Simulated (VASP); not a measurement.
The input files of a VASP run:

### KPOINTS
```
Automatic mesh
0
Gamma
9 9 7
0 0 0
```

**INCAR**
```
SYSTEM = AlB2
PREC = Accurate
ENCUT = 520
EDIFF = 1E-6
NELM = 100
ALGO = Normal
LREAL = .FALSE.
LASPH = .TRUE.
ISMEAR = 1
SIGMA = 0.1
GGA = PE
LWAVE = .FALSE.
LCHARG = .FALSE.
ISIF = 2
IBRON = 2
NSW = 10
POTIM = 0.5
ISYM = 0
```

**POSCAR**
```
AlB2
1
    1.5351000000    -2.6588710000     0.0000000000
    1.5351000000     2.6588710000     0.0000000000
    0.0000000000     0.0000000000     3.3252000000
Al B
1 2
Direct
  0.0296829146   0.0484878886   0.0000000000
  0.3333330000   0.6666670000   0.5000000000
  0.6666670000   0.3333330000   0.5000000000
```

POTCAR, in this order: Al B (PBE.64 set). Program: vasp_std.

Output

### standard output
```
...
DAV:  10    -0.171982244592E+02   -0.67594E-06   -0.21524E-04  6752   0.145E-01    0.421E-02
DAV:  11    -0.171982257959E+02   -0.13368E-05   -0.16372E-05  6472   0.304E-02    0.467E-03
DAV:  12    -0.171982253496E+02    0.44635E-06   -0.12557E-06  4976   0.790E-03
      1 T=     0. E= -.17198222E+02 F= -.17198225E+02 E0= -.17198154E+02  EK= 0.34014E-05 SP= 0.00E+00 SK= 0.00E+00
 bond charge predicted
       N       E                     dE             d eps       ncg     rms          rms(c)
DAV:   1    -0.171982511033E+02   -0.25307E-04   -0.34611E-06  4904   0.165E-02    0.453E-04
DAV:   2    -0.171982510953E+02    0.79878E-08   -0.32697E-08  2640   0.179E-03
      2 T=     0. E= -.17198222E+02 F= -.17198251E+02 E0= -.17198179E+02  EK= 0.29155E-04 SP= 0.00E+00 SK= 0.00E+00
 bond charge predicted
 prediction of wavefunctions
       N       E                     dE             d eps       ncg     rms          rms(c)
DAV:   1    -0.171983021320E+02   -0.51029E-04   -0.42603E-06  4728   0.161E-02    0.657E-04
DAV:   2    -0.171983021157E+02    0.16261E-07   -0.62653E-08  2568   0.246E-03
      3 T=     0. E= -.17198222E+02 F= -.17198302E+02 E0= -.17198230E+02  EK= 0.80189E-04 SP= 0.00E+00 SK= 0.00E+00
 bond charge predicted
 prediction of wavefunctions
       N       E                     dE             d eps       ncg     rms          rms(c)
DAV:   1    -0.171983782899E+02   -0.76158E-04   -0.26412E-05  4648   0.463E-02    0.961E-04
DAV:   2    -0.171983782614E+02    0.28485E-07   -0.17670E-07  3088   0.411E-03
      4 T=     1. E= -.17198222E+02 F= -.17198378E+02 E0= -.17198306E+02  EK= 0.15636E-03 SP= 0.00E+00 SK= 0.00E+00
 bond charge predicted
 prediction of wavefunctions
       N       E                     dE             d eps       ncg     rms          rms(c)
DAV:   1    -0.171984793666E+02   -0.10108E-03   -0.46615E-05  4640   0.615E-02    0.128E-03
DAV:   2    -0.171984793211E+02    0.45568E-07   -0.31786E-07  4776   0.544E-03
      5 T=     1. E= -.17198222E+02 F= -.17198479E+02 E0= -.17198407E+02  EK= 0.25748E-03 SP= 0.00E+00 SK= 0.00E+00
 bond charge predicted
 prediction of wavefunctions
       N       E                     dE             d eps       ncg     rms          rms(c)
DAV:   1    -0.171986050796E+02   -0.12571E-03   -0.72301E-05  4600   0.767E-02    0.160E-03
DAV:   2    -0.171986050150E+02    0.64614E-07   -0.49648E-07  5864   0.676E-03
      6 T=     1. E= -.17198222E+02 F= -.17198605E+02 E0= -.17198533E+02  EK= 0.38326E-03 SP= 0.00E+00 SK= 0.00E+00
 bond charge predicted
 prediction of wavefunctions
       N       E                     dE             d eps       ncg     rms          rms(c)
DAV:   1    -0.171987550882E+02   -0.15001E-03   -0.10345E-04  4592   0.917E-02    0.192E-03
DAV:   2    -0.171987549981E+02    0.90077E-07   -0.70963E-07  6112   0.807E-03
      7 T=     2. E= -.17198222E+02 F= -.17198755E+02 E0= -.17198683E+02  EK= 0.53338E-03 SP= 0.00E+00 SK= 0.00E+00
 bond charge predicted
 prediction of wavefunctions
       N       E                     dE             d eps       ncg     rms          rms(c)
DAV:   1    -0.171989289823E+02   -0.17389E-03   -0.14000E-04  4584   0.107E-01    0.223E-03
DAV:   2    -0.171989288657E+02    0.11661E-06   -0.96124E-07  6880   0.936E-03
      8 T=     3. E= -.17198221E+02 F= -.17198929E+02 E0= -.17198857E+02  EK= 0.70743E-03 SP= 0.00E+00 SK= 0.00E+00
 bond charge predicted
 prediction of wavefunctions
       N       E                     dE             d eps       ncg     rms          rms(c)
DAV:   1    -0.171991262948E+02   -0.19731E-03   -0.18179E-04  4600   0.122E-01    0.254E-03
DAV:   2    -0.171991261481E+02    0.14676E-06   -0.12414E-06  7080   0.106E-02
      9 T=     4. E= -.17198221E+02 F= -.17199126E+02 E0= -.17199054E+02  EK= 0.90496E-03 SP= 0.00E+00 SK= 0.00E+00
 bond charge predicted
 prediction of wavefunctions
       N       E                     dE             d eps       ncg     rms          rms(c)
DAV:   1    -0.171993465032E+02   -0.22021E-03   -0.22874E-04  4584   0.137E-01    0.285E-03
DAV:   2    -0.171993463226E+02    0.18062E-06   -0.15585E-06  7280   0.119E-02
     10 T=     4. E= -.17198221E+02 F= -.17199346E+02 E0= -.17199274E+02  EK= 0.11255E-02 SP= 0.00E+00 SK= 0.00E+00
 bond charge predicted
 prediction of wavefunctions
 wavefunctions rotated
```

**OUTCAR**
```
------------------------ aborting loop because EDIFF is reached ----------------------------------------
  FORCE on cell =-STRESS in cart. coord.  units (eV):
  Direction    XX          YY          ZZ          XY          YZ          ZX
  --------------------------------------------------------------------------------------
  Total       -1.7703005     -1.8676484     -0.7678825      0.0498960     -0.0000068     -0.0000135
  in kB     -104.4902715   -110.2361419    -45.3235234      2.9450638     -0.0004004     -0.0007969
  external PRESSURE =     -86.6833123 kB  Pullay stress =       0.0000000 kB
  kinetic pressure (ideal gas correction) =      0.04 kB
  total pressure  =    -86.64 kB
  Total+kin.  -104.389    -110.218     -45.324       2.988      -0.000      -0.001
  volume of cell :       27.14
      direct lattice vectors                 reciprocal lattice vectors
     1.535100000 -2.658871000  0.000000000     0.325711680 -0.188049740  0.000000000
     1.535100000  2.658871000  0.000000000     0.325711680  0.188049740  0.000000000
     0.000000000  0.000000000  3.325200000     0.000000000  0.000000000  0.300733790
 POSITION                                       TOTAL-FORCE (eV/Angst)
 -----------------------------------------------------------------------------------
      0.11869      0.04946      3.32520        -0.316770     -0.132002      0.000024
      1.53695      0.88719      1.66261         0.173394      0.080736     -0.000054
      1.53651     -0.88584      1.66260         0.143775      0.051437      0.000030
 -----------------------------------------------------------------------------------
    total drift:                                0.000398      0.000171      0.000001
  FREE ENERGIE OF THE ION-ELECTRON SYSTEM (eV)
  ---------------------------------------------------
  free  energy   TOTEN  =       -17.1993463226 eV

  energy  without entropy=      -17.1991295853  energy(sigma->0) =      -17.19927408
  ENERGY OF THE ELECTRON-ION-THERMOSTAT SYSTEM (eV)
  ---------------------------------------------------
% ion-electron   TOTEN  =       -17.199346  see above
  kinetic energy EKIN   =         0.001125
  kin. lattice  EKIN_LAT=         0.000000  (temperature    4.35 K)
  nose potential ES     =         0.000000
  nose kinetic   EPS    =         0.000000
  ---------------------------------------------------
  total energy   ETOTAL =       -17.198221 eV
```
(Selected blocks of OUTCAR.)

Q: The run ends quietly. Is anything wrong with it?

A: The cause: IBRION is misspelt, so VASP ignores the line and takes its default. The run ends without an error. Against the sound run, the energy per atom (σ→0) increases by 0.008 eV/atom; the pressure rises by 0.82 GPa; the largest force goes up by 0.350 eV/Å. To mend it, set IBRION = 2, set NSW = 40, set EDIFFG = -0.01, remove IBRON, remove POTIM, remove ISYM.

The mended run (PBE GGA, plane waves, VASP's PBE PAW potentials (set 64)) converges, and its OSZICAR ends with
```
   6 F= -.17220884E+02 E0= -.17220798E+02  d E =-.154875E-02
```

The compound is AlB2 in the AlB2 type structure. The cell was not relaxed at this level, atoms are displaced from their ideal sites. The electron count is odd and the run is not spin-polarised, which forces a metal.
